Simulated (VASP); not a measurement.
An input for Quantum ESPRESSO's pw.x (written as the equivalent of a VASP run, and not itself run):

```
&CONTROL
  calculation = 'scf'
  pseudo_dir = './pseudo'
  outdir = './out'
  tprnfor = .true.
  tstress = .true.
/
&SYSTEM
  ibrav = 0
  nat = 1
  ntyp = 1
  ecutwfc = 46.3
  occupations = 'smearing'
  smearing = 'methfessel-paxton'
  degauss = 0.00735
  input_dft = 'pbe'
/
&ELECTRONS
  conv_thr = 7.3e-09
  electron_maxstep = 100
/
ATOMIC_SPECIES
  Rb 85.468 Rb.upf
CELL_PARAMETERS angstrom
    -2.8078464    2.8362085    2.8078464
     2.8645706   -2.8362085    2.8645706
     2.8078464    2.8362085   -2.8078464
ATOMIC_POSITIONS crystal
  Rb   0.0000000  0.0000000  0.0000000
K_POINTS automatic
  8 8 8 0 0 0
```

Q: Translate this input to VASP (INCAR, KPOINTS, POSCAR, choice of POTCAR).

A: One answer among several that fit: 
### POSCAR
```
Rb
1
   -2.8078464470     2.8362085323     2.8078464470
    2.8645706176    -2.8362085323     2.8645706176
    2.8078464470     2.8362085323    -2.8078464470
Rb
1
Direct
  0.0000000000   0.0000000000   0.0000000000
```

File KPOINTS:
```
Automatic mesh
0
Gamma
8 8 8
0 0 0
```

INCAR:
```
SYSTEM = Rb
ALGO = Normal   # blocked Davidson
EDIFF = 1E-7
LMAXMIX = 4   # l cut-off of mixed one-centre charges
LCHARG = .FALSE.
ENCUT = 480
NELM = 100   # most electronic steps
SIGMA = 0.1   # width (eV)
GGA = PE   # PBE
ISMEAR = 1   # Methfessel-Paxton
LASPH = .TRUE.
ISIF = 2
LREAL = .FALSE.
PREC = Accurate
LWAVE = .FALSE.
```

POTCAR, in this order: Rb_sv (PBE.64 set). Program: vasp_std.

Limits of the translation: the potentials are each code's own (VASP's PAW set, PseudoDojo norm-conserving files in pw.x), so ENCUT and ecutwfc are chosen apart and not converted; conv_thr bounds pw.x's estimated SCF error, while EDIFF bounds the energy change between steps.

The compound is Rb in the bcc structure. This cell was strained or had an atom moved on purpose.
